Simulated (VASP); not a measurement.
Input:

```yaml
crystal:
  lattice:
    - [4.06880, 0.00000, 0.00000]
    - [0.00000, 4.06880, 0.00000]
    - [0.00000, 0.00000, 4.06880]
  atoms:
    - { symbol: Sc, position: [0.00000, 0.00000, 0.00000] }
    - { symbol: Al, position: [0.00000, 0.50000, 0.50000] }
    - { symbol: Al, position: [0.50000, 0.00000, 0.50000] }
    - { symbol: Al, position: [0.50000, 0.50000, 0.00000] }
```

Calculation: AM05 GGA, VASP's PBE PAW potentials (set 64) (plane waves; VASP). Run with 520 eV cut-off, 9×9×9 Γ-centred mesh, tetrahedra with Blöchl corrections, potentials Sc_sv Al.

Task: Tabulate the total density of states (states/eV per cell) against energy (eV; zero at the valence-band maximum or, without a gap, the Fermi level).

Result: 
(E (eV), DOS (states/eV)): (-9.94, 0.11); (-9.64, 0.28); (-9.23, 0.41); (-8.93, 0.51); (-8.53, 0.64); (-8.23, 0.93); (-7.93, 0.85); (-7.53, 0.72); (-7.23, 0.61); (-6.83, 0.70); (-6.53, 0.71); (-6.12, 0.89); (-5.82, 1.10); (-5.52, 1.61); (-5.12, 1.29); (-4.82, 1.43); (-4.42, 1.15); (-4.12, 1.03); (-3.82, 1.05); (-3.42, 1.51); (-3.12, 1.66); (-2.71, 1.68); (-2.41, 2.08); (-2.11, 2.08); (-1.71, 3.29); (-1.41, 2.48); (-1.01, 1.34); (-0.71, 1.19); (-0.41, 1.41); (-0.01, 1.54); (0.29, 0.87); (0.70, 1.93); (1.00, 3.46); (1.40, 1.60); (1.70, 2.49); (2.00, 3.75)The table stops at 2 eV because the run had only 14 bands, which run out a little higher up; the real density of states continues.
Within 2 eV below the Fermi level the largest weight inside VASP's projection spheres is Sc d, then Al p.

The compound is Al3Sc in the L1_2 structure. It was relaxed first.
